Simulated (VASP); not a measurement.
Calculation: RPA correlation on PBE orbitals, VASP's PBE PAW potentials (set 64) (plane waves; VASP).

A VASP calculation is set up with these files.

File POSCAR:
```
Al
1
    0.0000000000     2.0516480000     2.0516480000
    2.0516480000     0.0000000000     2.0516480000
    2.0516480000     2.0516480000     0.0000000000
Al
1
Direct
  0.0000000000   0.0000000000   0.0000000000
```

**INCAR**
```
LCHARG = F
GGA = PE   # PBE
ENCUTGW = 220
LWAVE = F
LREAL = F
NBANDS = 273
ENCUT = 350
PREC = Normal
ISMEAR = -1   # Fermi-Dirac
LASPH = T   # aspherical one-centre terms
NOMEGA = 16
SIGMA = 0.1   # width (eV)
SYSTEM = Al
ALGO = ACFDT
```

KPOINTS:
```
Automatic mesh
0
Gamma
8 8 8
0 0 0
```

POTCAR, in this order: Al_GW (PBE.64 set). Program: vasp_std. Read from the step before: WAVECAR. No WAVEDER was found, which VASP accepts for metals.

What VASP printed:

File OSZICAR:
```
energies w=
    0.000    0.028    0.000    0.091    0.000    0.175    0.000    0.300
    0.000    0.501    0.000    0.835    0.000    1.402    0.000    2.388
    0.000    4.133    0.000    7.285    0.000   13.109    0.000   24.148
    0.000   45.715    0.000   89.635    0.000  186.643    0.000  468.555
NQ=   1    0.0000    0.0000    0.0000,
 performed       3776000 updates of chi_q(r,r)
NQ=   2    0.1250    0.0000    0.0000,
 performed       7536000 updates of chi_q(r,r)
NQ=   3    0.2500    0.0000    0.0000,
 performed      11305000 updates of chi_q(r,r)
NQ=   4    0.3750    0.0000    0.0000,
 performed      15076000 updates of chi_q(r,r)
NQ=   5    0.5000    0.0000    0.0000,
 performed      18855000 updates of chi_q(r,r)
NQ=   6    0.1250    0.1250    0.0000,
 performed      22618000 updates of chi_q(r,r)
NQ=   7    0.2500    0.1250    0.0000,
 performed      26382000 updates of chi_q(r,r)
NQ=   8    0.3750    0.1250    0.0000,
 performed      30152000 updates of chi_q(r,r)
NQ=   9    0.5000    0.1250    0.0000,
 performed      33924000 updates of chi_q(r,r)
NQ=  10   -0.3750    0.1250    0.0000,
 performed      37694000 updates of chi_q(r,r)
NQ=  11   -0.2500    0.1250    0.0000,
 performed      41461000 updates of chi_q(r,r)
NQ=  12   -0.1250    0.1250    0.0000,
 performed      45223000 updates of chi_q(r,r)
NQ=  13    0.2500    0.2500    0.0000,
 performed      48994000 updates of chi_q(r,r)
NQ=  14    0.3750    0.2500    0.0000,
 performed      52765000 updates of chi_q(r,r)
NQ=  15    0.5000    0.2500    0.0000,
 performed      56537000 updates of chi_q(r,r)
NQ=  16   -0.3750    0.2500    0.0000,
 performed      60311000 updates of chi_q(r,r)
NQ=  17   -0.2500    0.2500    0.0000,
 performed      64087000 updates of chi_q(r,r)
NQ=  18    0.3750    0.3750    0.0000,
 performed      67869000 updates of chi_q(r,r)
NQ=  19    0.5000    0.3750    0.0000,
 performed      71644000 updates of chi_q(r,r)
NQ=  20   -0.3750    0.3750    0.0000,
 performed      75424000 updates of chi_q(r,r)
NQ=  21    0.5000    0.5000    0.0000,
 performed      79197000 updates of chi_q(r,r)
NQ=  22    0.3750    0.2500    0.1250,
 performed      82963000 updates of chi_q(r,r)
NQ=  23    0.5000    0.2500    0.1250,
 performed      86734000 updates of chi_q(r,r)
NQ=  24   -0.3750    0.2500    0.1250,
 performed      90506000 updates of chi_q(r,r)
NQ=  25    0.5000    0.3750    0.1250,
 performed      94277000 updates of chi_q(r,r)
NQ=  26   -0.3750    0.3750    0.1250,
 performed      98051000 updates of chi_q(r,r)
NQ=  27   -0.2500    0.3750    0.1250,
 performed     101826000 updates of chi_q(r,r)
NQ=  28   -0.3750    0.5000    0.1250,
 performed     105599000 updates of chi_q(r,r)
NQ=  29   -0.2500    0.5000    0.2500,
 performed     109370000 updates of chi_q(r,r)
```

OUTCAR:
```


      cutoff energy     smooth cutoff   RPA   correlation   Hartree contr. to MP2
---------------------------------------------------------------------------------
            220.000           176.000       -4.8855825727      -12.6394275163
            209.524           167.619       -4.8808208252      -12.6342502246
            199.547           159.637       -4.8757417606      -12.6287415871
            190.044           152.035       -4.8703047674      -12.6228711075
            180.995           144.796       -4.8644992944      -12.6166391211
            172.376           137.901       -4.8582911562      -12.6100209023
            164.167           131.334       -4.8516466794      -12.6029883398
            156.350           125.080       -4.8445537187      -12.5955295395
  linear regression
  converged value                           -4.9467615273      -12.7047869710
```
(Selected blocks of OUTCAR.)

The mesh is coarse, so the correlation energy is not converged in k-points.

The compound is Al in the fcc structure. This cell is one point of a volume scan, at 1.04 of the reference volume.
